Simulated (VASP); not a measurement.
Output of a VASP run:

### OSZICAR
```
...
DAV:   4    -0.757698253506E+01    0.10313E-05   -0.79505E-06  1110   0.307E-02    0.452E-03
DAV:   5    -0.757698259643E+01   -0.61368E-07   -0.51236E-07   446   0.103E-02
  11 F= 0.25006842E+01 E0= 0.25012199E+01  d E =-.780829E-02
       N       E                     dE             d eps       ncg     rms          rms(c)
DAV:   1    -0.750073497544E+01    0.76248E-01   -0.20198E+00  1048   0.171E+01    0.126E+00
DAV:   2    -0.746467426048E+01    0.36061E-01   -0.10724E-01  1072   0.447E+00    0.614E-01
DAV:   3    -0.745565119151E+01    0.90231E-02   -0.19301E-02  1118   0.203E+00    0.207E-01
DAV:   4    -0.745457354560E+01    0.10776E-02   -0.22955E-03  1332   0.631E-01    0.146E-01
DAV:   5    -0.745444891024E+01    0.12464E-03   -0.27324E-04  1232   0.226E-01    0.557E-02
DAV:   6    -0.745444826185E+01    0.64838E-06   -0.52617E-05  1144   0.655E-02    0.155E-02
DAV:   7    -0.745444801937E+01    0.24249E-06   -0.22199E-06   708   0.177E-02
  12 F= 0.24978372E+01 E0= 0.24983728E+01  d E =-.284706E-02
       N       E                     dE             d eps       ncg     rms          rms(c)
DAV:   1    -0.749640506863E+01   -0.41957E-01   -0.18072E-01  1048   0.525E+00    0.370E-01
DAV:   2    -0.749322903448E+01    0.31760E-02   -0.92657E-03  1068   0.132E+00    0.183E-01
DAV:   3    -0.749241204946E+01    0.81699E-03   -0.17642E-03  1120   0.616E-01    0.599E-02
DAV:   4    -0.749231540541E+01    0.96644E-04   -0.20454E-04  1332   0.186E-01    0.444E-02
DAV:   5    -0.749230181378E+01    0.13592E-04   -0.23174E-05  1222   0.650E-02    0.174E-02
DAV:   6    -0.749230090674E+01    0.90704E-06   -0.48543E-06   862   0.208E-02
  13 F= 0.24971960E+01 E0= 0.24977317E+01  d E =-.348819E-02
       N       E                     dE             d eps       ncg     rms          rms(c)
DAV:   1    -0.749407379184E+01   -0.17720E-02   -0.40190E-04  1048   0.244E-01    0.178E-02
DAV:   2    -0.749406672065E+01    0.70712E-05   -0.21097E-05  1072   0.625E-02    0.867E-03
DAV:   3    -0.749406477796E+01    0.19427E-05   -0.36171E-06   688   0.290E-02    0.296E-03
DAV:   4    -0.749406441732E+01    0.36063E-06   -0.97639E-07   468   0.108E-02
  14 F= 0.24971970E+01 E0= 0.24977326E+01  d E =-.348727E-02
       N       E                     dE             d eps       ncg     rms          rms(c)
DAV:   1    -0.750136448825E+01   -0.72997E-02   -0.71655E-03  1020   0.100E+00    0.621E-02
DAV:   2    -0.750127905867E+01    0.85430E-04   -0.36939E-04  1096   0.256E-01    0.259E-02
DAV:   3    -0.750125596505E+01    0.23094E-04   -0.76705E-05  1112   0.135E-01    0.160E-02
DAV:   4    -0.750125532349E+01    0.64155E-06   -0.27090E-06   744   0.152E-02
  15 F= 0.24970935E+01 E0= 0.24976292E+01  d E =-.103417E-03
       N       E                     dE             d eps       ncg     rms          rms(c)
DAV:   1    -0.751189678846E+01   -0.10641E-01   -0.15272E-02  1020   0.146E+00    0.904E-02
DAV:   2    -0.751171430782E+01    0.18248E-03   -0.78450E-04  1088   0.373E-01    0.376E-02
DAV:   3    -0.751166547673E+01    0.48831E-04   -0.16413E-04  1120   0.198E-01    0.240E-02
DAV:   4    -0.751166441336E+01    0.10634E-05   -0.60523E-06   966   0.220E-02    0.211E-02
DAV:   5    -0.751166309528E+01    0.13181E-05   -0.14803E-06   628   0.179E-02    0.402E-03
DAV:   6    -0.751166298749E+01    0.10779E-06   -0.59502E-07   438   0.848E-03
  16 F= 0.24970654E+01 E0= 0.24976010E+01  d E =-.131593E-03
```

File OUTCAR:
```
------------------------ aborting loop because EDIFF is reached ----------------------------------------
  FORCE on cell =-STRESS in cart. coord.  units (eV):
  Direction    XX          YY          ZZ          XY          YZ          ZX
  --------------------------------------------------------------------------------------
  Total        9.9840812      9.9841060      9.9684011      0.0000000      0.0000000     -0.0000000
  in kB      199.5074869    199.5079818    199.1941575      0.0000000      0.0000000     -0.0000000
  external PRESSURE =      -0.5967913 kB  Pullay stress =     200.0000000 kB
  volume of cell :       80.18
      direct lattice vectors                 reciprocal lattice vectors
     1.859221845 -3.220270692 -0.000000000     0.268929715 -0.155266451 -0.000000000
     1.859221845  3.220270692  0.000000000     0.268929715  0.155266451 -0.000000000
     0.000000000  0.000000000  6.695852842    -0.000000000 -0.000000000  0.149346173
  FREE ENERGIE OF THE ION-ELECTRON SYSTEM (eV)
  ---------------------------------------------------
  free  energy   TOTEN  =        -7.5116629875 eV

  energy  without entropy=       -7.5105917214  energy(sigma->0) =       -7.51112735
  enthalpy is  TOTEN    =         2.4970653674 eV   P V=       10.0087283549

 reached required accuracy - stopping structural energy minimisation
```
(Selected blocks of OUTCAR.)

POSCAR:
```
PbI2
1
    2.0066221786    -3.4755723585     0.0000000000
    2.0066221786     3.4755723585     0.0000000000
    0.0000000000     0.0000000000     6.6146267763
Pb I
1 2
Direct
  0.0000000000   0.0000000000   0.0000000000
  0.3333330000   0.6666670000   0.3036761240
  0.6666670000   0.3333330000   0.6963238760
```

**Question.** Reconstruct the remaining input files.

**Answer.** One answer among several that fit: the input of the run itself, PBEsol GGA, plane waves, VASP's PBE PAW potentials (set 64).

KPOINTS:
```
Automatic mesh
0
Gamma
6 6 4
0 0 0
```

INCAR:
```
ISIF=3
LREAL=.False.   # projection in real space or not
ALGO=Normal   # blocked Davidson
EDIFFG=-0.02   # ionic stop
ENCUT=500   # plane-wave cut-off (eV)
SIGMA=0.05   # width (eV)
GGA=PS   # PBEsol
LASPH=.True.   # aspherical one-centre terms
NSW=40   # most ionic steps
PREC=Accurate
ISMEAR=0   # Gaussian
EDIFF=1E-6   # SCF stop (eV)
LMAXMIX=4   # l cut-off of mixed one-centre charges
NELM=100   # most electronic steps
SYSTEM=PbI2
IBRION=2
PSTRESS=200   # kbar
LCHARG=.False.
LWAVE=.False.
```

POTCAR, in this order: Pb_d I (PBE.64 set). Program: vasp_std.

Energy and stress use the plane-wave basis of the starting cell. Without a dispersion term in the relaxation, distances and binding between the weakly bound layers, chains or molecules are unreliable, and so is what depends on them.

The compound is PbI2 in the 1T layered structure. This run relaxes it under an external pressure of 20 GPa. Symmetry was kept, so distortions that lower it aren't found. The k-mesh is coarse (spacing up to 0.33 per Å, 2π included), so the numbers may not be converged in it.
